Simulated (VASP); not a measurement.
# Li2Sc (I4/mmm) in VASP: single point with PBE

Aim: the single point of Li2Sc with PBE.

Everything below comes from runs of VASP 6.6.1. Logs are shortened: lines on timing, memory, paths and dates and some standing lists are left out, and cuts for length are marked.

## (1) The crystal as given

It takes space group I4/mmm (No. 139, tetragonal). The conventional cell has a = 3.437 Å, b = 3.437 Å, c = 10.372 Å, α = 90.00°, β = 90.00°, γ = 90.00°. Around Li (site symmetry 4mm) lie 4 Li at 2.79 Å and 4 Sc at 3.09 Å. Sc (site symmetry 4/mmm) has 10 Li at 3.09 to 3.28 Å and 4 Sc at 3.44 Å as nearest neighbours.

The cell comes from a database or a generator and needn't be the stable form of this composition.

## (2) Single point, PBE

Contents of INCAR:

```
SYSTEM = Li2Sc
PREC = Accurate ; ENCUT = 520
EDIFF = 1E-7 ; ISMEAR = 0
SIGMA = 0.1 ; LREAL = .FALSE.
LASPH = .TRUE. ; NELM = 100
ALGO = Normal ; ISIF = 2
LWAVE = .FALSE. ; LCHARG = .FALSE.
GGA = PE ; NBANDS = 16
```

Contents of KPOINTS:

```
Automatic mesh
0
G
  18 18 18
  0 0 0
```

Contents of POSCAR:

```
Li2Sc
1.0
   -1.7184763740      1.7184763740      5.1862414512
    1.7184763740     -1.7184763740      5.1862414512
    1.7184763740      1.7184763740     -5.1862414512
Li Sc
2 1
Direct
    0.6841526953      0.6841526953      0.0000000000
    0.3158473047      0.3158473047      0.0000000000
    0.0000000000      0.0000000000      0.0000000000
```

Potentials or basis: VASP PAW PBE potentials, release 64 (Li_sv, Sc_sv).

The run is started by

```console
$ cat potpaw_PBE.64/Li_sv/POTCAR potpaw_PBE.64/Sc_sv/POTCAR > POTCAR
$ mpirun -np 1 vasp_std > vasp.out
```

OUTCAR:

```text
SYSTEM = Li2Sc
   PREC = Accurate
   ENCUT = 520
   EDIFF = 1E-7
   ISMEAR = 0
   LREAL = .FALSE.
   LASPH = .TRUE.
   NELM = 100
   ISIF = 2
   GGA = PE

 ion  position               nearest neighbor table
   1  0.684  0.684  0.000-
   2  0.316  0.316  0.000-
   3  0.000  0.000  0.000-

  LATTYP: Found a body centered tetragonal cell.
 ALAT       =     3.4369527480
 C/A-ratio  =     3.0179300278

  Lattice vectors:

 A1 = (  -1.7184763740,   1.7184763740,   5.1862414512)
 A2 = (   1.7184763740,  -1.7184763740,   5.1862414512)
 A3 = (   1.7184763740,   1.7184763740,  -5.1862414512)

Analysis of symmetry for initial positions (statically):
=====================================================================
 Subroutine PRICEL returns:
 Original cell was already a primitive cell.

 Routine SETGRP: Setting up the symmetry group for a
 body centered tetragonal supercell.

 Subroutine GETGRP returns: Found 16 space group operations
 (whereof 16 operations were pure point group operations)
 out of a pool of 16 trial point group operations.

The static configuration has the point symmetry D_4h.

Analysis of symmetry for dynamics (positions and initial velocities):
=====================================================================
 Subroutine PRICEL returns:
 Original cell was already a primitive cell.

 Routine SETGRP: Setting up the symmetry group for a
 body centered tetragonal supercell.

 Subroutine GETGRP returns: Found 16 space group operations
 (whereof 16 operations were pure point group operations)
 out of a pool of 16 trial point group operations.

The dynamic configuration has the point symmetry D_4h.

 Subroutine INISYM returns: Found 16 space group operations
 (whereof 16 operations are pure point group operations),
 and found     1 'primitive' translations

----------------------------------------------------------------------------------------

                                     Primitive cell

  volume of cell :      61.2632

  direct lattice vectors                    reciprocal lattice vectors
    -1.718476374  1.718476374  5.186241451     0.000000000  0.290955411  0.096408932
     1.718476374 -1.718476374  5.186241451     0.290955411  0.000000000  0.096408932
     1.718476374  1.718476374 -5.186241451     0.290955411  0.290955411  0.000000000

  length of vectors
     5.727427214  5.727427214  5.727427214     0.306512208  0.306512208  0.411473089

  position of ions in fractional coordinates (direct lattice)
     0.684152695  0.684152695  0.000000000
     0.315847305  0.315847305  0.000000000
     0.000000000  0.000000000  0.000000000

  ion indices of the primitive-cell ions
   primitive index   ion index
                 1           1
                 2           2
                 3           3

----------------------------------------------------------------------------------------

 KPOINTS: Automatic mesh

Automatic generation of k-mesh.
 Grid dimensions read from file:
 generate k-points for:   18   18   18

 Generating k-lattice:

  Cartesian coordinates                     Fractional coordinates (reciprocal lattice)
     0.000000000  0.016164190  0.005356052     0.055555556 -0.000000000  0.000000000
     0.016164190  0.000000000  0.005356052    -0.000000000  0.055555556  0.000000000
     0.016164190  0.016164190  0.000000000     0.000000000  0.000000000  0.055555556

  Length of vectors
     0.017028456  0.017028456  0.022859616

  Shift w.r.t. Gamma in fractional coordinates (k-lattice)
     0.000000000  0.000000000  0.000000000

 Subroutine IBZKPT returns following result:
 ===========================================

 Found    480 irreducible k-points:

 Following reciprocal coordinates:
            Coordinates               Weight
  0.000000  0.000000  0.000000      1.000000
  0.055556  0.000000 -0.000000      8.000000
  0.111111  0.000000 -0.000000      8.000000
  0.166667  0.000000 -0.000000      8.000000
  0.222222  0.000000 -0.000000      8.000000
  0.277778  0.000000 -0.000000      8.000000
[... 16 lines left out ...]
 -0.277778  0.055556  0.000000     16.000000
 -0.222222  0.055556  0.000000     16.000000
 [... further k-points ...]
   k-points           NKPTS =    480   k-points in BZ     NKDIM =    480   number of bands    NBANDS=     16
   number of dos      NEDOS =    301   number of ions     NIONS =      3
   total plane-waves  NPLWV = 110592
   dimension x,y,z NGX =    48 NGY =   48 NGZ =   48
   dimension x,y,z NGXF=    96 NGYF=   96 NGZF=   96
   ions per type =               2   1
   NGX,Y,Z   is equivalent  to a cutoff of  13.93, 13.93, 13.93 a.u.
   NGXF,Y,Z  is equivalent  to a cutoff of  27.87, 27.87, 27.87 a.u.
 SYSTEM =  Li2Sc
   PREC   = accura    normal or accurate (medium, high low for compatibility)
   ISTART =      0    job   : 0-new  1-cont  2-samecut
   ICHARG =      2    charge: 1-file 2-atom 10-const
   ISPIN  =      1    spin polarized calculation?
   LNONCOLLINEAR =      F non collinear calculations
   LSORBIT =      F    spin-orbit coupling
   LASPH  =      T    aspherical Exc in radial PAW
   ENCUT  =  520.0 eV  38.22 Ry    6.18 a.u.  10.65 10.65 10.65*2*pi/ulx,y,z
   NELM   =    100;   NELMIN=  2; NELMDL= -5     # of ELM steps
   EDIFF  = 0.1E-06   stopping-criterion for ELM
   LREAL  =      F    real-space projection
   EDIFFG = 0.1E-05   stopping-criterion for IOM
   NSW    =      0    number of steps for IOM
   IBRION =     -1    ionic relax: 0-MD 1-quasi-New 2-CG
   NFREE  =      0    steps in history (QN), initial steepest desc. (CG)
   ISIF   =      2    stress and relaxation
   ISYM   =      2    0-nonsym 1-usesym 2-fastsym
   POTIM  = 0.5000    time-step for ionic-motion
   TEBEG  =    0.0;   TEEND  =   0.0 temperature during run
   PSTRESS=    0.0 pullay stress
   NELECT =      17.0000    total number of electrons
   NUPDOWN=      -1.0000    fix difference up-down
   EMIN   =  10.00;   EMAX   =-10.00  energy-range for DOS
   EFERMI =   0.00;   METHOD = LEGACY
   ISMEAR =     0;   SIGMA  =   0.10  broadening in eV -4-tet -1-fermi 0-gaus
   EFERMI_NEDOS =   21; number of points for ismear=-14 and -15
   IALGO  =     38    algorithm
   IMIX   =      4    mixing-type and parameters
     AMIX     =   0.40;   BMIX     =  1.00
     AMIX_MAG =   1.60;   BMIX_MAG =  1.00
  volume/ion in A,a.u.               =      20.42       137.81
  Fermi-wavevector in a.u.,A,eV,Ry     =   1.067803  2.017855 15.513411  1.140204
  Thomas-Fermi vector in A             =   2.203431
   LORBIT       =      0    0 simple, 1 ext, 2 COOP (PROOUT), +10 PAW based schemes
   GGA     = PE    functional components
   LHFCALC =     F    Hartree Fock is set to
   AEXX    =    0.0000 exact exchange contribution
   IVDW    =     0    specifies the selected vdW correction
   LEPSILON=     F    determine dielectric tensor
   LRPA    =     F    only Hartree local field effects (RPA)
 non-spin polarized calculation
 Gauss-broadening in eV      SIGMA  =   0.10
  energy-cutoff  :      520.00
  volume of cell :       61.26
 maximum number of plane-waves:      1669
 NGX is ok and might be reduce to    48
   NGX = 21   NGY = 21   NGZ = 21

 number of electron      16.9999999 magnetization

 Free energy of the ion-electron system (eV)
  ---------------------------------------------------
  ext. energy  EPLUGINS =         0.00000000
  ---------------------------------------------------
  free energy    TOTEN  =        -9.56097550 eV

  energy without entropy =       -9.54901374  energy(sigma->0) =       -9.55499462

 E-fermi :   2.0302     XC(G=0):  -8.3939

 val. band max:        2.0302016464   @ k =   0.2778   0.1111   0.1111
 cond. band min:       2.0333744900   @ k =  -0.2778   0.4444   0.2778
 fundamental gap:      0.0031728437
 Fermi energy:         2.0302433140

 k-point     1 :       0.0000    0.0000    0.0000
  band No.  band energies     occupation
      1     -48.1860      2.00000
      2     -43.7187      2.00000
      3     -43.6842      2.00000
      4     -26.8277      2.00000
      5     -26.7116      2.00000
      6     -26.7116      2.00000
[... 8 lines left out ...]
     15       9.3934      0.00000
     16       9.3934      0.00000

 k-point     2 :       0.0556    0.0000   -0.0000
  band No.  band energies     occupation
      1     -48.1857      2.00000
      2     -43.7184      2.00000
      3     -43.6844      2.00000
      4     -26.8274      2.00000
      5     -26.7153      2.00000
      6     -26.7113      2.00000
[... 8 lines left out ...]
     15       8.9404      0.00000
     16       9.3849      0.00000

 k-point     3 :       0.1111    0.0000   -0.0000
  band No.  band energies     occupation
      1     -48.1849      2.00000
      2     -43.7175      2.00000
      3     -43.6851      2.00000
      4     -26.8263      2.00000
      5     -26.7259      2.00000
      6     -26.7104      2.00000
[... 8 lines left out ...]
     15       8.2693      0.00000
     16       9.3885      0.00000

 k-point     4 :       0.1667    0.0000   -0.0000
  band No.  band energies     occupation
      1     -48.1835      2.00000
      2     -43.7160      2.00000
      3     -43.6862      2.00000
      4     -26.8247      2.00000
      5     -26.7421      2.00000
      6     -26.7091      2.00000
[... 8 lines left out ...]
     15       7.6981      0.00000
     16       8.9345      0.00000
[... 324 lines left out ...]
 k-point    22 :      -0.3333    0.0556    0.0000
  band No.  band energies     occupation
      1     -48.1783      2.00000
      2     -43.7087      2.00000
      3     -43.6917      2.00000
      4     -26.8183      2.00000
      5     -26.8021      2.00000
      6     -26.7076      2.00000
[... 8 lines left out ...]
     15       7.3952      0.00000
     16       7.7312      0.00000

 k-point    23 :      -0.2778    0.0556    0.0000
  band No.  band energies     occupation
      1     -48.1799      2.00000
      2     -43.7114      2.00000
      3     -43.6896      2.00000
      4     -26.8203      2.00000
      5     -26.7825      2.00000
      6     -26.7093      2.00000
[... 8 lines left out ...]
     15       7.3077      0.00000
     16       7.8266      0.00000

 k-point    24 :      -0.2222    0.0556    0.0000
  band No.  band energies     occupation
      1     -48.1816      2.00000
      2     -43.7138      2.00000
      3     -43.6878      2.00000
      4     -26.8224      2.00000
      5     -26.7615      2.00000
      6     -26.7111      2.00000
[... 8 lines left out ...]
     15       7.3624      0.00000
     16       8.2596      0.00000

 [... further k-points ...]
[... 5 lines left out ...]
  --------------------------------------------------------------------------------------
  -------------------------------------------------------------------------------------
  Total       -0.0172988     -0.0172988     -0.0255668      0.0000000     -0.0000000      0.0000000
  in kB       -0.4524037     -0.4524037     -0.6686321      0.0000000     -0.0000000      0.0000000
  external PRESSURE =      -0.5244798 kB  Pullay stress =       0.0000000 kB

 VOLUME and BASIS-vectors are now :
 -----------------------------------------------------------------------------
  energy-cutoff  :      520.00
  volume of cell :       61.26
      direct lattice vectors                 reciprocal lattice vectors
    -1.718476374  1.718476374  5.186241451     0.000000000  0.290955411  0.096408932
     1.718476374 -1.718476374  5.186241451     0.290955411  0.000000000  0.096408932
     1.718476374  1.718476374 -5.186241451     0.290955411  0.290955411  0.000000000

 POSITION                                       TOTAL-FORCE (eV/Angst)
 -----------------------------------------------------------------------------------
      0.00000      0.00000      7.09636        -0.000000     -0.000000      0.000591
      0.00000      0.00000      3.27612         0.000000      0.000000     -0.000591
      0.00000      0.00000      0.00000         0.000000      0.000000     -0.000000
 -----------------------------------------------------------------------------------
    total drift:                                0.000000      0.000000     -0.000000

  FREE ENERGIE OF THE ION-ELECTRON SYSTEM (eV)
  ---------------------------------------------------
  free  energy   TOTEN  =        -9.5609754974 eV

  energy  without entropy=       -9.5490137408  energy(sigma->0) =       -9.55499462
```

It took 13 min on 1 thread of AMD EPYC 9R45 (Zen 5), shared host; peak memory 0.61 GiB.

What came out:

* Free energy: -9.5610 eV
* Band gap on the k mesh: none (metal or under the smearing width)

Caveat: the cutoff is under 1.25 times the usual one of these potentials, so pressure, stress and relaxed cells hold a basis-set (Pulay) error.
